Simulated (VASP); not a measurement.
All values below come from PBEsol GGA, VASP's PBE PAW potentials (set 64) (plane waves; VASP 6.6.1).

The input files of a VASP run:

File POSCAR:
```
PbI2
1.0
  2.2665991560   1.3086220464   7.0801437242
 -2.2665991560   1.3086220464   7.0801437242
  0.0000000000  -2.6172430835   7.0801437215
Pb I
1 2
Direct
  0.0000000000   0.0000000000   0.0000000000
  0.2453434153   0.2453434153   0.2453434153
  0.7546565847   0.7546565847   0.7546565847
```

**INCAR**
```
SYSTEM = PbI2
PREC = Accurate
ENCUT = 400
EDIFF = 1E-8
NELM = 100
ALGO = Normal
LREAL = .FALSE.
LASPH = .TRUE.
ISMEAR = 0
SIGMA = 0.01
GGA = PS
LMAXMIX = 4
LWAVE = .FALSE.
LCHARG = .FALSE.
IBRION = 8
NSW = 1
LEPSILON = .TRUE.
```

### KPOINTS
```
Automatic mesh
0
Gamma
6 6 6
0 0 0
```

POTCAR, in this order: Pb_d I (PBE.64 set). Program: vasp_std.

The resulting files:

### OSZICAR
```
...
RMM:  14    -0.218410899365E+01    0.15461E-05   -0.31064E-08  2963   0.157E-04    0.339E-05
RMM:  15    -0.218410861023E+01    0.38341E-06   -0.52506E-08  2033   0.787E-05    0.236E-05
RMM:  16    -0.218410841966E+01    0.19058E-06    0.11004E-07  1387   0.502E-05    0.780E-06
 Linear response to external field, progress :
  Direction:   3
       N       E                     dE             d eps       ncg     rms          rms(c)
RMM:   1    -0.199683340006E+01   -0.19968E+01   -0.83190E+00  2113   0.596E+00
RMM:   2    -0.209041930437E+01   -0.93586E-01   -0.70143E-02  1961   0.146E+00    0.327E+00
RMM:   3    -0.147983014201E+01    0.61059E+00   -0.52386E-01  1837   0.341E+00    0.158E+00
RMM:   4    -0.146581363709E+01    0.14017E-01   -0.22214E-01  1985   0.188E+00    0.108E+00
RMM:   5    -0.152219734440E+01   -0.56384E-01   -0.37127E-02  2004   0.104E+00    0.386E-01
RMM:   6    -0.151600346936E+01    0.61939E-02   -0.35419E-03  2021   0.360E-01    0.119E-01
RMM:   7    -0.152426892934E+01   -0.82655E-02   -0.12634E-03  1916   0.204E-01    0.358E-02
RMM:   8    -0.152570785854E+01   -0.14389E-02   -0.30639E-05  2079   0.830E-02    0.234E-02
RMM:   9    -0.152611683913E+01   -0.40898E-03    0.55006E-05  1908   0.443E-02    0.131E-02
RMM:  10    -0.152595906242E+01    0.15778E-03    0.10419E-04  2059   0.210E-02    0.316E-03
RMM:  11    -0.152598911014E+01   -0.30048E-04    0.62529E-05  2123   0.600E-03    0.165E-03
RMM:  12    -0.152597993333E+01    0.91768E-05    0.26180E-05  1952   0.248E-03    0.618E-04
RMM:  13    -0.152599713592E+01   -0.17203E-04    0.11666E-05  2124   0.101E-03    0.193E-04
RMM:  14    -0.152599764170E+01   -0.50578E-06    0.41857E-06  1677   0.378E-04    0.137E-04
RMM:  15    -0.152599508279E+01    0.25589E-05    0.13118E-06  1608   0.177E-04    0.370E-05
RMM:  16    -0.152599553226E+01   -0.44946E-06    0.28425E-06   831   0.795E-05    0.123E-05
RMM:  17    -0.152599598916E+01   -0.45690E-06    0.28796E-06   466   0.564E-05    0.615E-06
 Linear response DOF=           4
 Linear response progress:
  Degree of freedom:   1/  4
       N       E                     dE             d eps       ncg     rms          rms(c)
RMM:   1    -0.334744649856E+00   -0.33474E+00   -0.24228E-01  3632   0.486E+00
RMM:   2    -0.336357385466E+00   -0.16127E-02   -0.70128E-03  3698   0.756E-01    0.494E-02
RMM:   3    -0.336097215172E+00    0.26017E-03   -0.74145E-04  4061   0.223E-01    0.289E-02
RMM:   4    -0.335781326178E+00    0.31589E-03   -0.83341E-05  4234   0.830E-02    0.654E-03
RMM:   5    -0.335756038150E+00    0.25288E-04   -0.16005E-05  4292   0.317E-02    0.247E-03
RMM:   6    -0.335783826294E+00   -0.27788E-04   -0.32135E-06  4375   0.141E-02    0.764E-04
RMM:   7    -0.335786778512E+00   -0.29522E-05   -0.26219E-07  4411   0.435E-03    0.307E-04
RMM:   8    -0.335791641855E+00   -0.48633E-05   -0.22284E-07  4486   0.170E-03    0.567E-05
RMM:   9    -0.335792429665E+00   -0.78781E-06    0.21978E-07  4456   0.709E-04    0.186E-05
RMM:  10    -0.335792822328E+00   -0.39266E-06   -0.19847E-07  4514   0.335E-04    0.888E-06
RMM:  11    -0.335792763317E+00    0.59012E-07    0.99395E-09  4394   0.169E-04    0.195E-06
RMM:  12    -0.335792745268E+00    0.18049E-07    0.40046E-09  4578   0.910E-05    0.180E-06
RMM:  13    -0.335792745996E+00   -0.72781E-09    0.10159E-08  4308   0.478E-05    0.113E-06
 Linear response progress:
  Degree of freedom:   2/  4
       N       E                     dE             d eps       ncg     rms          rms(c)
RMM:   1    -0.349168687147E+00   -0.34917E+00   -0.23441E-01  1737   0.494E+00
RMM:   2    -0.350566627204E+00   -0.13979E-02   -0.83052E-03  1766   0.734E-01    0.858E-02
RMM:   3    -0.349969748619E+00    0.59688E-03   -0.87676E-04  1913   0.224E-01    0.582E-02
RMM:   4    -0.349817663311E+00    0.15209E-03   -0.17292E-04  2071   0.931E-02    0.311E-02
RMM:   5    -0.349869708353E+00   -0.52045E-04   -0.57662E-05  2052   0.491E-02    0.499E-03
RMM:   6    -0.349913039383E+00   -0.43331E-04   -0.10638E-05  2070   0.213E-02    0.376E-03
RMM:   7    -0.349962870831E+00   -0.49831E-04   -0.31952E-06  2060   0.102E-02    0.107E-03
RMM:   8    -0.349968650731E+00   -0.57799E-05   -0.35541E-07  2068   0.340E-03    0.477E-04
RMM:   9    -0.349968298574E+00    0.35216E-06   -0.16704E-07  2102   0.140E-03    0.801E-05
RMM:  10    -0.349968380945E+00   -0.82371E-07    0.69561E-09  2097   0.599E-04    0.735E-05
RMM:  11    -0.349968357986E+00    0.22959E-07   -0.35097E-08  2136   0.305E-04    0.364E-05
RMM:  12    -0.349968493358E+00   -0.13537E-06   -0.20805E-08  2155   0.141E-04    0.184E-05
RMM:  13    -0.349968527462E+00   -0.34104E-07   -0.18196E-08  2168   0.714E-05    0.688E-06
RMM:  14    -0.349968527280E+00    0.18204E-09   -0.61519E-09  2099   0.335E-05    0.297E-06
 Linear response progress:
  Degree of freedom:   3/  4
       N       E                     dE             d eps       ncg     rms          rms(c)
RMM:   1    -0.828700846534E-01   -0.82870E-01    0.55567E-02  8803   0.120E+00
RMM:   2    -0.822838691513E-01    0.58622E-03   -0.23249E-03  6345   0.391E-01    0.626E-02
RMM:   3    -0.825117134419E-01   -0.22784E-03   -0.54178E-04  7515   0.196E-01    0.333E-02
RMM:   4    -0.825865279199E-01   -0.74814E-04   -0.53217E-05  7010   0.547E-02    0.279E-02
RMM:   5    -0.826848126628E-01   -0.98285E-04   -0.19011E-05  7531   0.303E-02    0.597E-03
RMM:   6    -0.826918493261E-01   -0.70367E-05   -0.49727E-07  7223   0.740E-03    0.190E-03
RMM:   7    -0.826901948829E-01    0.16544E-05   -0.35215E-07  7477   0.278E-03    0.584E-04
RMM:   8    -0.826895822359E-01    0.61265E-06    0.25220E-07  6982   0.984E-04    0.950E-05
RMM:   9    -0.826898575391E-01   -0.27530E-06   -0.38593E-08  7620   0.427E-04    0.535E-05
RMM:  10    -0.826898406197E-01    0.16919E-07   -0.65182E-08  7424   0.139E-04    0.343E-05
RMM:  11    -0.826897786570E-01    0.61963E-07   -0.15598E-08  7662   0.589E-05    0.135E-05
RMM:  12    -0.826897879045E-01   -0.92474E-08    0.10048E-09  7995   0.260E-05    0.770E-06
 Linear response progress:
  Degree of freedom:   4/  4
       N       E                     dE             d eps       ncg     rms          rms(c)
RMM:   1    -0.980825357363E-01   -0.98083E-01    0.59891E-02  2528   0.125E+00
RMM:   2    -0.974148023847E-01    0.66773E-03   -0.21996E-03  1893   0.382E-01    0.673E-02
RMM:   3    -0.974917820000E-01   -0.76980E-04   -0.56542E-04  1991   0.190E-01    0.438E-02
RMM:   4    -0.975224620050E-01   -0.30680E-04   -0.61570E-05  2027   0.617E-02    0.350E-02
RMM:   5    -0.975355826089E-01   -0.13121E-04   -0.24126E-05  1983   0.308E-02    0.701E-03
RMM:   6    -0.975313820739E-01    0.42005E-05   -0.24008E-06  2042   0.110E-02    0.572E-03
RMM:   7    -0.975278464427E-01    0.35356E-05   -0.40821E-07  1958   0.416E-03    0.206E-03
RMM:   8    -0.975270473825E-01    0.79906E-06   -0.62391E-08  1858   0.180E-03    0.512E-04
RMM:   9    -0.975273824318E-01   -0.33505E-06   -0.24729E-08  1992   0.781E-04    0.271E-04
RMM:  10    -0.975278529896E-01   -0.47056E-06   -0.46457E-09  1989   0.406E-04    0.104E-04
RMM:  11    -0.975279059891E-01   -0.52999E-07    0.17554E-11  1938   0.150E-04    0.562E-05
RMM:  12    -0.975278131272E-01    0.92862E-07   -0.59759E-09  1836   0.678E-05    0.204E-05
RMM:  13    -0.975278338319E-01   -0.20705E-07   -0.18467E-09  2081   0.318E-05    0.986E-06
RMM:  14    -0.975278428929E-01   -0.90610E-08   -0.35500E-09  2026   0.132E-05    0.490E-06
 Linear response finished
```

OUTCAR:
```
------------------------ aborting loop because EDIFF is reached ----------------------------------------

 HEAD OF MICROSCOPIC STATIC DIELECTRIC TENSOR (INDEPENDENT PARTICLE, excluding Hartree and local field effects)
 ------------------------------------------------------
           7.362227     0.000000     0.000000
           0.000000     7.362228     0.000000
           0.000000     0.000000     7.010206
 ------------------------------------------------------

 MACROSCOPIC STATIC DIELECTRIC TENSOR (including local field effects in DFT)
 ------------------------------------------------------
           6.728862     0.000000     0.000000
           0.000000     6.728863     0.000000
           0.000000     0.000000     4.956886
 ------------------------------------------------------

 PIEZOELECTRIC TENSOR (including local field effects)  for field in x, y, z        (e  Angst)
          XX          YY          ZZ          XY          YZ          ZX
  --------------------------------------------------------------------------------
  x     0.00000     0.00000     0.00000     0.00000     0.00000     0.00000
  y     0.00000     0.00000     0.00000     0.00000     0.00000     0.00000
  z     0.00000     0.00000     0.00000     0.00000     0.00000     0.00000

 PIEZOELECTRIC TENSOR (including local field effects)  for field in x, y, z        (C/m^2)
          XX          YY          ZZ          XY          YZ          ZX
  --------------------------------------------------------------------------------
  x     0.00000     0.00000     0.00000     0.00000     0.00000     0.00000
  y     0.00000     0.00000     0.00000     0.00000     0.00000     0.00000
  z     0.00000     0.00000     0.00000     0.00000     0.00000     0.00000

 BORN EFFECTIVE CHARGES (including local field effects) (in |e|, cummulative output)
 ---------------------------------------------------------------------------------
 ion    1
    1     3.99667     0.00000     0.00000
    2     0.00000     3.99667     0.00000
    3     0.00000     0.00000     1.78207
 ion    2
    1    -1.99834     0.00000     0.00000
    2     0.00000    -1.99834    -0.00000
    3    -0.00000    -0.00000    -0.89104
 ion    3
    1    -1.99834     0.00000     0.00000
    2     0.00000    -1.99834    -0.00000
    3    -0.00000    -0.00000    -0.89104

   1 f  =    3.404108 THz    21.388639 2PiTHz  113.548810 cm-1    14.078252 meV
             X         Y         Z           dx          dy          dz
      0.000000  0.000000  0.000000     0.000000   -0.000000   -0.742892
      0.000000  0.000000  5.211200     0.000000    0.000000    0.473345
      0.000000  0.000001 16.029231    -0.000000    0.000000    0.473345

   2 f  =    2.730711 THz    17.157561 2PiTHz   91.086702 cm-1    11.293307 meV
             X         Y         Z           dx          dy          dz
      0.000000  0.000000  0.000000     0.000000   -0.000000   -0.000000
      0.000000  0.000000  5.211200     0.000000    0.000000    0.707107
      0.000000  0.000001 16.029231    -0.000000   -0.000000   -0.707107

   3 f  =    2.268219 THz    14.251642 2PiTHz   75.659650 cm-1     9.380597 meV
             X         Y         Z           dx          dy          dz
      0.000000  0.000000  0.000000    -0.000000    0.000000    0.000000
      0.000000  0.000000  5.211200    -0.000000    0.707107   -0.000000
      0.000000  0.000001 16.029231     0.000000   -0.707107    0.000000

   4 f  =    2.268219 THz    14.251641 2PiTHz   75.659645 cm-1     9.380596 meV
             X         Y         Z           dx          dy          dz
      0.000000  0.000000  0.000000    -0.000000    0.000000   -0.000000
      0.000000  0.000000  5.211200    -0.707107   -0.000000    0.000000
      0.000000  0.000001 16.029231     0.707107    0.000000   -0.000000

   5 f  =    1.882979 THz    11.831105 2PiTHz   62.809413 cm-1     7.787371 meV
             X         Y         Z           dx          dy          dz
      0.000000  0.000000  0.000000    -0.000000    0.741838   -0.000000
      0.000000  0.000000  5.211200     0.000000   -0.474171    0.000000
      0.000000  0.000001 16.029231     0.000000   -0.474171    0.000000

   6 f  =    1.882979 THz    11.831104 2PiTHz   62.809409 cm-1     7.787371 meV
             X         Y         Z           dx          dy          dz
      0.000000  0.000000  0.000000     0.741838    0.000000   -0.000000
      0.000000  0.000000  5.211200    -0.474171   -0.000000    0.000000
      0.000000  0.000001 16.029231    -0.474171   -0.000000    0.000000

   7 f/i=    0.000428 THz     0.002689 2PiTHz    0.014276 cm-1     0.001770 meV
             X         Y         Z           dx          dy          dz
      0.000000  0.000000  0.000000    -0.670509   -0.009689    0.000000
      0.000000  0.000000  5.211200    -0.524504   -0.007580    0.000000
      0.000000  0.000001 16.029231    -0.524504   -0.007580    0.000000

   8 f/i=    0.000428 THz     0.002689 2PiTHz    0.014276 cm-1     0.001770 meV
             X         Y         Z           dx          dy          dz
      0.000000  0.000000  0.000000     0.009689   -0.670509    0.000000
      0.000000  0.000000  5.211200     0.007580   -0.524504    0.000000
      0.000000  0.000001 16.029231     0.007580   -0.524504    0.000000

   9 f/i=    0.004579 THz     0.028773 2PiTHz    0.152752 cm-1     0.018939 meV
             X         Y         Z           dx          dy          dz
      0.000000  0.000000  0.000000    -0.000000   -0.000000   -0.669411
      0.000000  0.000000  5.211200    -0.000000   -0.000000   -0.525304
      0.000000  0.000001 16.029231    -0.000000   -0.000000   -0.525304

 MACROSCOPIC STATIC DIELECTRIC TENSOR IONIC CONTRIBUTION
 ------------------------------------------------------
          13.862797    -0.000000    -0.000000
          -0.000000    13.862799     0.000000
          -0.000000     0.000000     0.842693
 ------------------------------------------------------

 ELASTIC MODULI CONTR FROM IONIC RELAXATION (kBar)
 Direction    XX          YY          ZZ          XY          YZ          ZX
 --------------------------------------------------------------------------------
 XX        -214.5086    -60.0426   -177.8954     -0.0000   -130.6227     -0.0000
...
```
(Selected blocks of OUTCAR.)

The dielectric response may not be converged in the k-mesh; for small gaps it tends to come out too large.

The structure comes from a measured PbI2 entry (R-3m) of the Crystallography Open Database, whose conditions weren't checked. It was relaxed first.
